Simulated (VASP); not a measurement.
Calculation: PBE GGA, VASP's PBE PAW potentials (set 64) (plane waves; VASP 6.6.1).

A VASP calculation is set up with these files.

### POSCAR
```
NbC
1
    0.0000000000     2.1903000000     2.1903000000
    2.1903000000     0.0000000000     2.1903000000
    2.1903000000     2.1903000000     0.0000000000
Nb C
1 1
Direct
  0.0000000000   0.0000000000   0.0000000000
  0.5000000000   0.5000000000   0.5000000000
```

### KPOINTS
```
Automatic mesh
0
Gamma
17 17 17
0 0 0
```

### INCAR
```
ALGO = Normal
EDIFF = 1E-6
ENCUT = 400
GGA = PE
ISIF = 2
ISMEAR = -1
LASPH = .True.
LCHARG = .False.
LMAXMIX = 4
LREAL = .False.
LWAVE = .False.
NELM = 100
PREC = Accurate
SIGMA = 0.05
SYSTEM = NbC
```

POTCAR, in this order: Nb_sv C (PBE.64 set). Program: vasp_std.

At this cut-off the stress carries a Pulay error, which pulls relaxed volumes low.

### Question
Estimate the energy per atom (σ→0), pressure, band gap (on the k-mesh).

### Answer

The energy per atom (σ→0) comes out as -10.220 eV/atom. The band gap (on the k-mesh) is none (metal, semimetal or under 0.01 eV) and the pressure is 22.60 GPa.

**OSZICAR**
```
...
DAV:   7    -0.204423175196E+02    0.72259E-01   -0.58341E-01  4920   0.795E+00    0.262E+00
DAV:   8    -0.204436689511E+02   -0.13514E-02   -0.99917E-02  5352   0.309E+00    0.507E-01
DAV:   9    -0.204420675827E+02    0.16014E-02   -0.19273E-02  5700   0.932E-01    0.276E-01
DAV:  10    -0.204421184228E+02   -0.50840E-04   -0.14256E-03  5244   0.506E-01    0.360E-02
DAV:  11    -0.204420849742E+02    0.33449E-04   -0.20329E-04  5412   0.105E-01    0.205E-02
DAV:  12    -0.204420832006E+02    0.17735E-05   -0.12940E-05  5744   0.550E-02    0.719E-03
DAV:  13    -0.204420829275E+02    0.27315E-06   -0.43968E-07  2732   0.879E-03
   1 F= -.20442083E+02 E0= -.20439548E+02  d E =-.507004E-02
```

The structure is a typed NbC crystal (Fm-3m). The cell was not relaxed at this level: it is a deliberately compressed one, with the lattice scaled by 0.98 from the typed cell, which makes its volume 5.9 % smaller. The electron count is odd and the run is not spin-polarised, which forces a metal.
